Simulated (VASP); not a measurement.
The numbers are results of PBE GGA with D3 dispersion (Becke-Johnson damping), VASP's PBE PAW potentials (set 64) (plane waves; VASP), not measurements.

The input files of a VASP run:

### INCAR
```
SYSTEM  =  Yb
PREC  =  Accurate; ENCUT  =  520; LREAL  =  .FALSE.
LASPH  =  .TRUE.
EDIFF  =  1E-6; NELM  =  100; ALGO  =  Normal
LMAXMIX  =  6
ISMEAR  =  1; SIGMA  =  0.1
GGA  =  PE; IVDW  =  12
IBRION  =  2; NSW  =  60; ISIF  =  3
EDIFFG  =  -0.01
LWAVE  =  .FALSE.; LCHARG  =  .FALSE.
```

**POSCAR**
```
Yb
1
   -0.0000000000     2.6445592529     2.6445592529
    2.6445592529    -0.0000000000     2.6445592529
    2.6445592529     2.6445592529     0.0000000000
Yb
1
Direct
  1.0000000000   1.0000000000   1.0000000000
```

**KPOINTS**
```
Regular mesh
0
Gamma
11 11 11
```

POTCAR, in this order: Yb_2 (PBE.64 set). Program: vasp_std.

Output of the run:

### OSZICAR
```
       N       E                     dE             d eps       ncg     rms          rms(c)
DAV:   1     0.267537474458E+01    0.26754E+01   -0.43856E+03   920   0.871E+02
DAV:   2    -0.141082358302E+01   -0.40862E+01   -0.40430E+01  1064   0.489E+01
DAV:   3    -0.144360757221E+01   -0.32784E-01   -0.32797E-01  1312   0.471E+00
DAV:   4    -0.144371388707E+01   -0.10631E-03   -0.10631E-03  1192   0.176E-01
DAV:   5    -0.144371391030E+01   -0.23231E-07   -0.23325E-07  1216   0.364E-03    0.828E+00
DAV:   6    -0.145254497423E+01   -0.88311E-02   -0.10218E-03  1120   0.300E-01    0.496E+00
DAV:   7    -0.145758952381E+01   -0.50445E-02   -0.21966E-03  1112   0.463E-01    0.497E-02
DAV:   8    -0.145758228665E+01    0.72372E-05   -0.44693E-05  1024   0.673E-02    0.173E-02
DAV:   9    -0.145758267246E+01   -0.38581E-06   -0.55798E-06  1216   0.238E-02
   1 F= -.17543639E+01 E0= -.17546626E+01  d E =-.175436E+01
       N       E                     dE             d eps       ncg     rms          rms(c)
DAV:   1    -0.145697975372E+01    0.60253E-03   -0.35496E-03   912   0.506E-01    0.614E-02
DAV:   2    -0.145684475896E+01    0.13499E-03   -0.10944E-04   936   0.960E-02    0.362E-02
DAV:   3    -0.145678183832E+01    0.62921E-04   -0.15525E-04  1008   0.102E-01    0.153E-02
DAV:   4    -0.145678231183E+01   -0.47350E-06   -0.25016E-06   912   0.152E-02
   2 F= -.17543774E+01 E0= -.17546842E+01  d E =-.134601E-04
```

**OUTCAR**
```
------------------------ aborting loop because EDIFF is reached ----------------------------------------
 Edisp (eV)   -0.29760
  FORCE on cell =-STRESS in cart. coord.  units (eV):
  Direction    XX          YY          ZZ          XY          YZ          ZX
  --------------------------------------------------------------------------------------
  Total      -0.00223    -0.00223    -0.00223     0.00000    -0.00000     0.00000
  in kB      -0.09693    -0.09693    -0.09693     0.00000    -0.00000     0.00000
  external pressure =       -0.10 kB  Pullay stress =        0.00 kB
  volume of cell :       36.89
      direct lattice vectors                 reciprocal lattice vectors
     0.000000000  2.642209303  2.642209303    -0.189235576  0.189235576  0.189235576
     2.642209303  0.000000000  2.642209303     0.189235576 -0.189235576  0.189235576
     2.642209303  2.642209303 -0.000000000     0.189235576  0.189235576 -0.189235576
 POSITION                                       TOTAL-FORCE (eV/Angst)
 -----------------------------------------------------------------------------------
      0.00000      0.00000      0.00000        -0.000000     -0.000000     -0.000000
 -----------------------------------------------------------------------------------
    total drift:                               -0.000000     -0.000000     -0.000000
  FREE ENERGIE OF THE ION-ELECTRON SYSTEM (eV)
  ---------------------------------------------------
  free  energy   TOTEN  =        -1.7543773887 eV

  energy  without entropy=       -1.7552978489  energy(sigma->0) =       -1.75468421

 reached required accuracy - stopping structural energy minimisation
```
(Selected blocks of OUTCAR.)

**CONTCAR**
```
Yb
   1.00000000000000
     0.0000000000000000    2.6422093028925420    2.6422093028925420
     2.6422093028925420    0.0000000000000000    2.6422093028925420
     2.6422093028925420    2.6422093028925420   -0.0000000000000000
  Yb
     1
Direct
     0.0000000000000000    0.0000000000000000    0.0000000000000000
```

The 4f electrons are frozen in the core of the lanthanide potential as the full shell of divalent Yb, which carries no moment. The occupied 4f levels are therefore missing from the bands.

The compound is Yb in the fcc structure. This run relaxes it. Symmetry was kept, so distortions that lower it aren't found. The start is the result of an earlier pass.
